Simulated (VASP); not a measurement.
# CrNO4 (P2/c) in VASP: single point with r2SCAN

Aim: the single point of CrNO4 with r2SCAN.

Everything below comes from runs of VASP 6.6.1. Logs are shortened: lines on timing, memory, paths and dates and some standing lists are left out, and cuts for length are marked.

**1. Starting point**

Symmetry: P2/c, No. 13, monoclinic system. The conventional cell has a = 4.644 Å, b = 5.550 Å, c = 4.789 Å, α = 90.00°, β = 90.88°, γ = 90.00°. O (site symmetry 1) is surrounded by 1 N at 1.73 Å. Around O (site symmetry 1) lie 2 N at 1.83 to 2.05 Å and 1 Cr at 2.05 Å. Cr (site symmetry 2) has 6 O at 2.05 to 2.15 Å as nearest neighbours. N (site symmetry 2) has 4 O at 1.73 to 1.83 Å as nearest neighbours.

The cell was built by a generator and needn't be a form met in nature.

**2. Single point, r2SCAN**

Input file POSCAR:

```
CrNO4
1.0
    4.6443194800      0.0000000000      0.0000000000
    0.0000000000      5.5500572600      0.0000000000
    0.0735479800      0.0000000000      4.7882838000
O Cr N
8 2 2
Direct
    0.2528000000      0.3776000000      0.1080000000
    0.7472000000      0.3776000000      0.3920000000
    0.7472000000      0.6224000000      0.8920000000
    0.2528000000      0.6224000000      0.6080000000
    0.2100000000      0.0987000000      0.5568000000
    0.7900000000      0.0987000000      0.9432000000
    0.7900000000      0.9013000000      0.4432000000
    0.2100000000      0.9013000000      0.0568000000
    0.5000000000      0.6804000000      0.2500000000
    0.5000000000      0.3196000000      0.7500000000
    0.0000000000      0.1815000000      0.2500000000
    0.0000000000      0.8185000000      0.7500000000
```

Input file INCAR.step1:

```
SYSTEM = CrNO4
  PREC = Accurate
  ENCUT = 520
  ISMEAR = 1
  SIGMA = 0.0158
  LREAL = .FALSE.
  LASPH = .TRUE.
  NELM = 100
  NBANDS = 53
  GGA = PE
  ALGO = Normal
  EDIFF = 1E-4
  LWAVE = .TRUE.
  LCHARG = .FALSE.
```

Input file INCAR.step2:

```
SYSTEM = CrNO4
  PREC = Accurate
  ENCUT = 520
  EDIFF = 1E-6
  ISMEAR = 1
  SIGMA = 0.0158
  LREAL = .FALSE.
  LASPH = .TRUE.
  NELM = 100
  ALGO = Normal
  ISIF = 2
  LWAVE = .FALSE.
  LCHARG = .FALSE.
  METAGGA = R2SCAN
  LMIXTAU = .TRUE.
  NBANDS = 53
  ISTART = 1
```

Input file KPOINTS:

```
regular mesh
0
G
  5 5 5
  0 0 0
```

Potentials or basis: VASP PAW PBE potentials, release 64 (O, Cr_pv, N).

The run is started by

```sh
> cat potpaw_PBE.64/O/POTCAR potpaw_PBE.64/Cr_pv/POTCAR potpaw_PBE.64/N/POTCAR > POTCAR
> cp INCAR.step1 INCAR
> mpirun -np 1 vasp_std > vasp.out
> cp INCAR.step2 INCAR
> mpirun -np 1 vasp_std > vasp.out
```

OUTCAR:

```text
SYSTEM = CrNO4
   PREC = Accurate
   ENCUT = 520
   EDIFF = 1E-6
   ISMEAR = 1
   LREAL = .FALSE.
   LASPH = .TRUE.
   NELM = 100
   ISIF = 2
   METAGGA = R2SCAN
   ISTART = 1

 ion  position               nearest neighbor table
   1  0.253  0.378  0.108-  11 1.73  10 2.07   9 2.15
   2  0.747  0.378  0.392-  11 1.73  10 2.07   9 2.15
   3  0.747  0.622  0.892-  12 1.73   9 2.07  10 2.15
   4  0.253  0.622  0.608-  12 1.73   9 2.07  10 2.15
   5  0.210  0.099  0.557-  11 1.83  10 2.05
   6  0.790  0.099  0.943-  11 1.83  10 2.05
   7  0.790  0.901  0.443-  12 1.83   9 2.05
   8  0.210  0.901  0.057-  12 1.83   9 2.05
   9  0.500  0.680  0.250-   7 2.05   8 2.05   3 2.07   4 2.07   1 2.15   2 2.15  10 3.12  10 3.12

  10  0.500  0.320  0.750-   5 2.05   6 2.05   1 2.07   2 2.07   3 2.15   4 2.15   9 3.12   9 3.12

  11  0.000  0.181  0.250-   1 1.73   2 1.73   5 1.83   6 1.83
  12  0.000  0.819  0.750-   3 1.73   4 1.73   7 1.83   8 1.83

  LATTYP: Found a simple monoclinic cell.
 ALAT       =     4.6443194800
 B/A-ratio  =     1.1950205587
 C/A-ratio  =     1.0311195505
 COS(beta)  =    -0.0153581760

  Lattice vectors:

 A1 = (   4.6443194800,   0.0000000000,   0.0000000000)
 A2 = (   0.0000000000,  -5.5500572600,   0.0000000000)
 A3 = (  -0.0735479800,   0.0000000000,  -4.7882838000)

Analysis of symmetry for initial positions (statically):
=====================================================================
 Subroutine PRICEL returns:
 Original cell was already a primitive cell.

 Routine SETGRP: Setting up the symmetry group for a
 simple monoclinic supercell.

 Subroutine GETGRP returns: Found  4 space group operations
 (whereof  2 operations were pure point group operations)
 out of a pool of  4 trial point group operations.

The static configuration has the point symmetry S_2 .
 The point group associated with its full space group is C_2h.

Analysis of symmetry for dynamics (positions and initial velocities):
=====================================================================
 Subroutine PRICEL returns:
 Original cell was already a primitive cell.

 Routine SETGRP: Setting up the symmetry group for a
 simple monoclinic supercell.

 Subroutine GETGRP returns: Found  4 space group operations
 (whereof  2 operations were pure point group operations)
 out of a pool of  4 trial point group operations.

The dynamic configuration has the point symmetry S_2 .
 The point group associated with its full space group is C_2h.

 Subroutine INISYM returns: Found  4 space group operations
 (whereof  2 operations are pure point group operations),
 and found     1 'primitive' translations

----------------------------------------------------------------------------------------

                                     Primitive cell

  volume of cell :     123.4239

  direct lattice vectors                    reciprocal lattice vectors
     4.644319480  0.000000000  0.000000000     0.215316798  0.000000000 -0.003307263
     0.000000000  5.550057260  0.000000000     0.000000000  0.180178321  0.000000000
     0.073547980  0.000000000  4.788283800     0.000000000  0.000000000  0.208843093

  length of vectors
     4.644319480  5.550057260  4.788848615     0.215342196  0.180178321  0.208843093

  position of ions in fractional coordinates (direct lattice)
     0.252800000  0.377600000  0.108000000
     0.747200000  0.377600000  0.392000000
     0.747200000  0.622400000  0.892000000
     0.252800000  0.622400000  0.608000000
     0.210000000  0.098700000  0.556800000
     0.790000000  0.098700000  0.943200000
     0.790000000  0.901300000  0.443200000
     0.210000000  0.901300000  0.056800000
     0.500000000  0.680400000  0.250000000
     0.500000000  0.319600000  0.750000000
     0.000000000  0.181500000  0.250000000
     0.000000000  0.818500000  0.750000000

  ion indices of the primitive-cell ions
   primitive index   ion index
                 1           1
                 2           2
                 3           3
                 4           4
                 5           5
                 6           6
                 7           7
                 8           8
                 9           9
                10          10
                11          11
                12          12

----------------------------------------------------------------------------------------

 KPOINTS: regular mesh

Automatic generation of k-mesh.
 Grid dimensions read from file:
 generate k-points for:    5    5    5

 Generating k-lattice:

  Cartesian coordinates                     Fractional coordinates (reciprocal lattice)
     0.043063360  0.000000000 -0.000661453     0.200000000  0.000000000  0.000000000
     0.000000000  0.036035664  0.000000000     0.000000000  0.200000000  0.000000000
     0.000000000  0.000000000  0.041768619     0.000000000  0.000000000  0.200000000

  Length of vectors
     0.043068439  0.036035664  0.041768619

  Shift w.r.t. Gamma in fractional coordinates (k-lattice)
     0.000000000  0.000000000  0.000000000

 Subroutine IBZKPT returns following result:
 ===========================================

 Found     39 irreducible k-points:

 Following reciprocal coordinates:
            Coordinates               Weight
  0.000000  0.000000  0.000000      1.000000
  0.200000  0.000000  0.000000      2.000000
  0.400000  0.000000  0.000000      2.000000
  0.000000  0.200000  0.000000      2.000000
  0.200000  0.200000  0.000000      4.000000
  0.400000  0.200000  0.000000      4.000000
[... 16 lines left out ...]
 -0.400000  0.400000  0.200000      4.000000
 -0.200000  0.400000  0.200000      4.000000
 [... further k-points ...]
   k-points           NKPTS =     39   k-points in BZ     NKDIM =     39   number of bands    NBANDS=     53
   number of dos      NEDOS =    301   number of ions     NIONS =     12
   total plane-waves  NPLWV =  54432
   dimension x,y,z NGX =    36 NGY =   42 NGZ =   36
   dimension x,y,z NGXF=    72 NGYF=   84 NGZF=   72
   ions per type =               8   2   2
   NGX,Y,Z   is equivalent  to a cutoff of  12.89, 12.58, 12.50 a.u.
   NGXF,Y,Z  is equivalent  to a cutoff of  25.77, 25.16, 24.99 a.u.
 SYSTEM =  CrNO4
   PREC   = accura    normal or accurate (medium, high low for compatibility)
   ISTART =      1    job   : 0-new  1-cont  2-samecut
   ICHARG =      0    charge: 1-file 2-atom 10-const
   ISPIN  =      1    spin polarized calculation?
   LNONCOLLINEAR =      F non collinear calculations
   LSORBIT =      F    spin-orbit coupling
   LASPH  =      T    aspherical Exc in radial PAW
   ENCUT  =  520.0 eV  38.22 Ry    6.18 a.u.   8.64 10.32  8.90*2*pi/ulx,y,z
   NELM   =    100;   NELMIN=  2; NELMDL=  0     # of ELM steps
   EDIFF  = 0.1E-05   stopping-criterion for ELM
   LREAL  =      F    real-space projection
   EDIFFG = 0.1E-04   stopping-criterion for IOM
   NSW    =      0    number of steps for IOM
   IBRION =     -1    ionic relax: 0-MD 1-quasi-New 2-CG
   NFREE  =      0    steps in history (QN), initial steepest desc. (CG)
   ISIF   =      2    stress and relaxation
   ISYM   =      2    0-nonsym 1-usesym 2-fastsym
   POTIM  = 0.5000    time-step for ionic-motion
   TEBEG  =    0.0;   TEEND  =   0.0 temperature during run
   PSTRESS=    0.0 pullay stress
   NELECT =      82.0000    total number of electrons
   NUPDOWN=      -1.0000    fix difference up-down
   EMIN   =  10.00;   EMAX   =-10.00  energy-range for DOS
   EFERMI =   0.00;   METHOD = LEGACY
   ISMEAR =     1;   SIGMA  =   0.02  broadening in eV -4-tet -1-fermi 0-gaus
   EFERMI_NEDOS =   21; number of points for ismear=-14 and -15
   IALGO  =     38    algorithm
   IMIX   =      4    mixing-type and parameters
     AMIX     =   0.40;   BMIX     =  1.00
     AMIX_MAG =   1.60;   BMIX_MAG =  1.00
  volume/ion in A,a.u.               =      10.29        69.41
  Fermi-wavevector in a.u.,A,eV,Ry     =   1.428498  2.699470 27.764138  2.040607
  Thomas-Fermi vector in A             =   2.548553
   LORBIT       =      0    0 simple, 1 ext, 2 COOP (PROOUT), +10 PAW based schemes
   METAGGA = R2SCAN    functional components
   LHFCALC =     F    Hartree Fock is set to
   AEXX    =    0.0000 exact exchange contribution
   IVDW    =     0    specifies the selected vdW correction
   LEPSILON=     F    determine dielectric tensor
   LRPA    =     F    only Hartree local field effects (RPA)
 non-spin polarized calculation
 Methfessel and Paxton  Order N= 1 SIGMA  =   0.02
  energy-cutoff  :      520.00
  volume of cell :      123.42
 maximum number of plane-waves:      3341
   NGX = 17   NGY = 21   NGZ = 17

 number of electron      82.0000011 magnetization

 Free energy of the ion-electron system (eV)
  ---------------------------------------------------
  ext. energy  EPLUGINS =         0.00000000
  ---------------------------------------------------
  free energy    TOTEN  =       -89.92081596 eV

  energy without entropy =      -89.92066009  energy(sigma->0) =      -89.92076400

 E-fermi :   2.4074     XC(G=0): -11.7300

 val. band max:        2.4057315258   @ k =   0.0000   0.2000   0.2000
 cond. band min:       2.4093626234   @ k =  -0.2000   0.4000   0.2000
 fundamental gap:      0.0036310976
 Fermi energy:         2.4073882558

 k-point     1 :       0.0000    0.0000    0.0000
  band No.  band energies     occupation
      1     -43.5609      2.00000
      2     -43.5571      2.00000
      3     -43.4106      2.00000
      4     -43.3882      2.00000
      5     -43.3561      2.00000
      6     -43.3261      2.00000
[... 45 lines left out ...]
     52       4.3241      0.00000
     53       5.5060      0.00000
[... 1286 lines left out ...]
     52       4.8742      0.00000
     53       5.5838      0.00000

 [... further k-points ...]

------------------------ aborting loop because EDIFF is reached ----------------------------------------

  FORCE on cell =-STRESS in cart. coord.  units (eV):
  Direction    XX          YY          ZZ          XY          YZ          ZX
  --------------------------------------------------------------------------------------
  -------------------------------------------------------------------------------------
  Total      -32.8573243    -22.8726424    -23.9440027      0.0000000      0.0000000     -0.3591146
  in kB     -426.5238722   -296.9118207   -310.8192456      0.0000000      0.0000000     -4.6616983
  external PRESSURE =    -344.7516461 kB  Pullay stress =       0.0000000 kB

 VOLUME and BASIS-vectors are now :
 -----------------------------------------------------------------------------
  energy-cutoff  :      520.00
  volume of cell :      123.42
      direct lattice vectors                 reciprocal lattice vectors
     4.644319480  0.000000000  0.000000000     0.215316798  0.000000000 -0.003307263
     0.000000000  5.550057260  0.000000000     0.000000000  0.180178321  0.000000000
     0.073547980  0.000000000  4.788283800     0.000000000  0.000000000  0.208843093

 POSITION                                       TOTAL-FORCE (eV/Angst)
 -----------------------------------------------------------------------------------
      1.18203      2.09570      0.51713         0.879478      0.032152     -1.367587
      3.49907      2.09570      1.87701        -0.879478      0.032152      1.367587
      3.53584      3.45436      4.27115        -0.879478     -0.032152      1.367587
      1.21880      3.45436      2.91128         0.879478     -0.032152     -1.367587
      1.01626      0.54779      2.66612         2.866095      2.803963      1.504731
      3.73838      0.54779      4.51631        -2.866095      2.803963     -1.504731
      3.70161      5.00227      2.12217        -2.866095     -2.803963     -1.504731
      0.97948      5.00227      0.27197         2.866095     -2.803963      1.504731
      2.34055      3.77626      1.19707        -0.000000      1.383283     -0.000000
      2.37732      1.77380      3.59121         0.000000     -1.383283     -0.000000
      0.01839      1.00734      1.19707        -0.000000      1.863786     -0.000000
      0.05516      4.54272      3.59121        -0.000000     -1.863786     -0.000000
 -----------------------------------------------------------------------------------
    total drift:                                0.000000     -0.000000     -0.000000

  FREE ENERGIE OF THE ION-ELECTRON SYSTEM (eV)
  ---------------------------------------------------
  free  energy   TOTEN  =       -89.9208159605 eV

  energy  without entropy=      -89.9206600932  energy(sigma->0) =      -89.92076400
```

Wall time 15 min (1 thread of Intel Xeon 6975P-C (Granite Rapids), shared host); peak memory 0.37 GiB.

Results:

* Free energy: -89.9208 eV
* Pressure: -34.5 GPa
* Largest force: 4.283 eV/Å
* Band gap on the k mesh: none (metal or under the smearing width)

Forces on the atoms (eV/Å):
```
O    0.879  0.032 -1.368
O   -0.879  0.032  1.368
O   -0.879 -0.032  1.368
O    0.879 -0.032 -1.368
O    2.866  2.804  1.505
O   -2.866  2.804 -1.505
O   -2.866 -2.804 -1.505
O    2.866 -2.804  1.505
Cr   0.000  1.383  0.000
Cr   0.000 -1.383  0.000
N    0.000  1.864  0.000
N    0.000 -1.864  0.000
```

Stress tensor (GPa, compression positive):
```
-42.65   0.00  -0.47
  0.00 -29.69   0.00
 -0.47   0.00 -31.08
```

Caveat: the pressure on the cell as given is tens of GPa; the PAW data sets were made with another functional, which shifts forces and pressure a little; the run has no spin polarisation; semilocal functionals often make such compounds metallic where correlation or magnetic order opens a gap, which also shifts bond lengths.
